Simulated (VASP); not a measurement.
Level of theory: LDA (Ceperley-Alder, Perdew-Zunger), VASP's LDA PAW potentials (set 64) (plane waves; VASP 6.6.1).

Input for VASP

### POSCAR
```
CdI2
1
    2.0833495857    -3.6084676053     0.0000000000
    2.0833495857     3.6084676053     0.0000000000
    0.0000000000     0.0000000000     6.6426940805
Cd I
1 2
Direct
  0.0000000000  -0.0000000000   0.0000000000
  0.3333330000   0.6666670000   0.2550815407
  0.6666670000   0.3333330000   0.7449184593
```

### KPOINTS
```
K-points
0
Gamma
6 6 4
```

INCAR:
```
ENCUT  =  400
SYSTEM  =  CdI2
LREAL  =  .FALSE.   # projection in real space or not
EDIFF  =  1E-8   # SCF stop (eV)
ISMEAR  =  0
LMAXMIX  =  4   # l cut-off of mixed one-centre charges
ALGO  =  Normal
SIGMA  =  0.01
LCHARG  =  .FALSE.
PREC  =  Accurate
LEPSILON  =  .TRUE.
LASPH  =  .TRUE.
NELM  =  100
LWAVE  =  .FALSE.
```

POTCAR, in this order: Cd I (LDA.64 set). Program: vasp_std.

What VASP printed:

### OUTCAR
```


 HEAD OF MICROSCOPIC STATIC DIELECTRIC TENSOR (INDEPENDENT PARTICLE, excluding Hartree and local field effects)
 ------------------------------------------------------
           6.823740    -0.000000     0.000000
           0.000000     6.823741     0.000000
           0.000000    -0.000000     6.647179
 ------------------------------------------------------

 MACROSCOPIC STATIC DIELECTRIC TENSOR (including local field effects in DFT)
 ------------------------------------------------------
           6.300460     0.000000     0.000000
           0.000000     6.300461    -0.000000
           0.000000    -0.000000     5.496261
 ------------------------------------------------------

 PIEZOELECTRIC TENSOR (including local field effects)  for field in x, y, z        (e  Angst)
          XX          YY          ZZ          XY          YZ          ZX
  --------------------------------------------------------------------------------
  x     0.00000     0.00000     0.00000     0.00000     0.00000     0.00000
  y     0.00000     0.00000     0.00000     0.00000     0.00000     0.00000
  z     0.00000     0.00000     0.00000     0.00000     0.00000     0.00000

 PIEZOELECTRIC TENSOR (including local field effects)  for field in x, y, z        (C/m^2)
          XX          YY          ZZ          XY          YZ          ZX
  --------------------------------------------------------------------------------
  x     0.00000     0.00000     0.00000     0.00000     0.00000     0.00000
  y     0.00000     0.00000     0.00000     0.00000     0.00000     0.00000
  z     0.00000     0.00000     0.00000     0.00000     0.00000     0.00000

 BORN EFFECTIVE CHARGES (including local field effects) (in |e|, cummulative output)
 ---------------------------------------------------------------------------------
 ion    1
    1     2.98381     0.00000     0.00000
    2     0.00000     2.98381    -0.00000
    3     0.00000     0.00000     1.83497
 ion    2
    1    -1.49191     0.00000    -0.00000
    2     0.00000    -1.49191     0.00000
    3    -0.00000     0.00000    -0.91749
 ion    3
    1    -1.49191     0.00000    -0.00000
    2     0.00000    -1.49191     0.00000
    3    -0.00000     0.00000    -0.91749
```
(Selected blocks of OUTCAR.)

The dielectric response may not be converged in the k-mesh; for small gaps it tends to come out too large. Tensors are in the Cartesian frame of the cell as typed.

The compound is CdI2 in the 1T layered structure. It was relaxed first, which changed the volume by -6 %.
